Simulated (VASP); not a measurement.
All values below come from SCAN meta-GGA, VASP's PBE PAW potentials (set 64) (plane waves; VASP 6.6.1).

A VASP calculation is set up with these files.

File KPOINTS:
```
kpoints
0
Gamma
  14 14 14
```

### INCAR
```
! general
SYSTEM =Ti
PREC   =Accurate
ENCUT  =400
LREAL  =F   ! projection in real space or not
LASPH  =T

! electronic loop
EDIFF  =1E-6   ! SCF stop (eV)
NELM   =100
ALGO   =Normal   ! blocked Davidson
LMAXMIX=4
LMIXTAU=T

! smearing
ISMEAR =1
SIGMA  =0.1   ! width (eV)

! functional
METAGGA=SCAN

! ions
IBRION =2   ! conjugate gradients
NSW    =60   ! most ionic steps
ISIF   =3   ! ions, shape and volume
EDIFFG =-0.01

! output
LWAVE  =F
LCHARG =F
```

File POSCAR:
```
Ti
1.0
  0.0000000000   2.0532945205   2.0532945205
  2.0532945205   0.0000000000   2.0532945205
  2.0532945205   2.0532945205   0.0000000000
Ti
1
direct
  0.0000000000   1.0000000000   1.0000000000
```

POTCAR, in this order: Ti_sv (PBE.64 set). Program: vasp_std.

Output of the run:

**OSZICAR**
```
       N       E                     dE             d eps       ncg     rms          rms(c)
DAV:   1     0.605250216087E+02    0.60525E+02   -0.61276E+03  2086   0.125E+03
DAV:   2    -0.161047988899E+02   -0.76630E+02   -0.75406E+02  2154   0.299E+02
DAV:   3    -0.200827996089E+02   -0.39780E+01   -0.39390E+01  2740   0.736E+01
DAV:   4    -0.202174711742E+02   -0.13467E+00   -0.13447E+00  2530   0.108E+01
DAV:   5    -0.202207889841E+02   -0.33178E-02   -0.33177E-02  2674   0.139E+00    0.104E+01
DAV:   6    -0.161907788446E+02    0.40300E+01   -0.13023E+01  2372   0.537E+01    0.131E+00
DAV:   7    -0.161749443305E+02    0.15835E-01   -0.28991E+00  2324   0.187E+01    0.239E+00
DAV:   8    -0.160965029778E+02    0.78441E-01   -0.53978E-02  2252   0.277E+00    0.227E+00
DAV:   9    -0.162964308591E+02   -0.19993E+00   -0.91998E-02  2080   0.435E+00    0.125E+00
DAV:  10    -0.158736727951E+02    0.42276E+00   -0.45737E-01  2692   0.950E+00    0.117E+00
DAV:  11    -0.160108005646E+02   -0.13713E+00   -0.17214E-01  2168   0.387E+00    0.124E+00
DAV:  12    -0.159711068824E+02    0.39694E-01   -0.95344E-02  2080   0.380E+00    0.104E+00
DAV:  13    -0.159700385292E+02    0.10684E-02   -0.31953E-03  2314   0.652E-01    0.848E-01
DAV:  14    -0.159650989118E+02    0.49396E-02   -0.40556E-03  2156   0.661E-01    0.414E-01
DAV:  15    -0.159610844730E+02    0.40144E-02   -0.78203E-03  2888   0.899E-01    0.503E-02
DAV:  16    -0.159613196414E+02   -0.23517E-03   -0.10108E-03  2152   0.350E-01    0.166E-02
DAV:  17    -0.159611648056E+02    0.15484E-03   -0.46310E-04  2162   0.233E-01    0.429E-02
DAV:  18    -0.159613100807E+02   -0.14528E-03   -0.35919E-05  2170   0.732E-02    0.281E-02
DAV:  19    -0.159615019901E+02   -0.19191E-03   -0.20547E-04  2084   0.175E-01    0.230E-02
DAV:  20    -0.159614705879E+02    0.31402E-04   -0.12975E-05  2192   0.425E-02    0.201E-02
DAV:  21    -0.159614045722E+02    0.66016E-04   -0.30062E-06  2086   0.234E-02    0.124E-02
DAV:  22    -0.159613701003E+02    0.34472E-04   -0.96571E-07  1632   0.119E-02    0.969E-03
DAV:  23    -0.159613551644E+02    0.14936E-04   -0.13542E-06  1708   0.111E-02    0.688E-03
DAV:  24    -0.159613443965E+02    0.10768E-04   -0.92995E-07  1662   0.103E-02    0.533E-03
DAV:  25    -0.159613496963E+02   -0.52998E-05   -0.44131E-07  1042   0.833E-03    0.453E-03
DAV:  26    -0.159613472500E+02    0.24463E-05   -0.31660E-07  1040   0.596E-03    0.343E-03
DAV:  27    -0.159613409706E+02    0.62794E-05   -0.37488E-07  1040   0.743E-03    0.226E-03
DAV:  28    -0.159613348716E+02    0.60990E-05   -0.11813E-07  1040   0.397E-03    0.138E-03
DAV:  29    -0.159613317953E+02    0.30764E-05   -0.32104E-08  1040   0.192E-03    0.959E-04
DAV:  30    -0.159613288190E+02    0.29762E-05   -0.18321E-08  1040   0.167E-03    0.617E-04
DAV:  31    -0.159613264804E+02    0.23386E-05   -0.12221E-08  1040   0.147E-03    0.296E-04
DAV:  32    -0.159613255070E+02    0.97345E-06   -0.39881E-09  1040   0.890E-04
   1 F= -.15961326E+02 E0= -.15961066E+02  d E =-.159613E+02
```

File OUTCAR:
```
------------------------ aborting loop because EDIFF is reached ----------------------------------------
  FORCE on cell =-STRESS in cart. coord.  units (eV):
  Direction    XX          YY          ZZ          XY          YZ          ZX
  --------------------------------------------------------------------------------------
  Total        0.0033611      0.0033611      0.0033611     -0.0000000     -0.0000000     -0.0000000
  in kB        0.3110360      0.3110360      0.3110360     -0.0000000     -0.0000000     -0.0000000
  external PRESSURE =       0.3110360 kB  Pullay stress =       0.0000000 kB
  volume of cell :       17.31
      direct lattice vectors                 reciprocal lattice vectors
     0.000000000  2.053294521  2.053294521    -0.243511096  0.243511096  0.243511096
     2.053294521  0.000000000  2.053294521     0.243511096 -0.243511096  0.243511096
     2.053294521  2.053294521  0.000000000     0.243511096  0.243511096 -0.243511096
 POSITION                                       TOTAL-FORCE (eV/Angst)
 -----------------------------------------------------------------------------------
      0.00000      0.00000      0.00000         0.000000      0.000000     -0.000000
 -----------------------------------------------------------------------------------
    total drift:                               -0.000000     -0.000000     -0.000000
  FREE ENERGIE OF THE ION-ELECTRON SYSTEM (eV)
  ---------------------------------------------------
  free  energy   TOTEN  =       -15.9613255070 eV

  energy  without entropy=      -15.9605464876  energy(sigma->0) =      -15.96106583

 reached required accuracy - stopping structural energy minimisation
```
(Selected blocks of OUTCAR.)

OUTCAR:
```
 val. band max:        8.2453432912   @ k =   0.3571   0.0000   0.0000

 cond. band min:       8.2568960727   @ k =   0.4286   0.0714   0.0000


 Fermi energy:         8.2545530368

 k-point     1 :       0.0000    0.0000    0.0000
  band No.  band energies     occupation
      1     -50.9084      2.00000
      2     -25.6499      2.00000
      3     -25.6485      2.00000
      4     -25.6484      2.00000
      5       1.8703      2.00000
      6       9.2005     -0.00000
      7       9.2006     -0.00000
      8       9.2006     -0.00000
      9      11.0519      0.00000
     10      11.0534      0.00000

 k-point     2 :       0.0714    0.0000    0.0000
  band No.  band energies     occupation
      1     -50.9017      2.00000
      2     -25.6848      2.00000
      3     -25.6539      2.00000
      4     -25.6530      2.00000
      5       2.0417      2.00000
      6       9.0923     -0.00000
      7       9.2631     -0.00000
      8       9.2631     -0.00000
      9      11.0122      0.00000
     10      11.0137      0.00000

 k-point     3 :       0.1429    0.0000    0.0000
  band No.  band energies     occupation
      1     -50.8840      2.00000
      2     -25.7845      2.00000
      3     -25.6665      2.00000
      4     -25.6656      2.00000
      5       2.5324      2.00000
      6       8.8137     -0.00000
      7       9.4101     -0.00000
      8       9.4102     -0.00000
      9      10.9416      0.00000
     10      10.9431      0.00000

 k-point     4 :       0.2143    0.0000    0.0000
  band No.  band energies     occupation
      1     -50.8579      2.00000
      2     -25.9267      2.00000
      3     -25.6847      2.00000
      4     -25.6838      2.00000
      5       3.2828      2.00000
      6       8.4784     -0.00686
      7       9.5145     -0.00000
      8       9.5147     -0.00000
      9      10.9855      0.00000
     10      10.9867      0.00000

 k-point     5 :       0.2857    0.0000    0.0000
...
```

The structure comes from a measured Ti entry (Fm-3m) of the Crystallography Open Database, whose conditions weren't checked. It was relaxed first. The start is the result of an earlier pass.
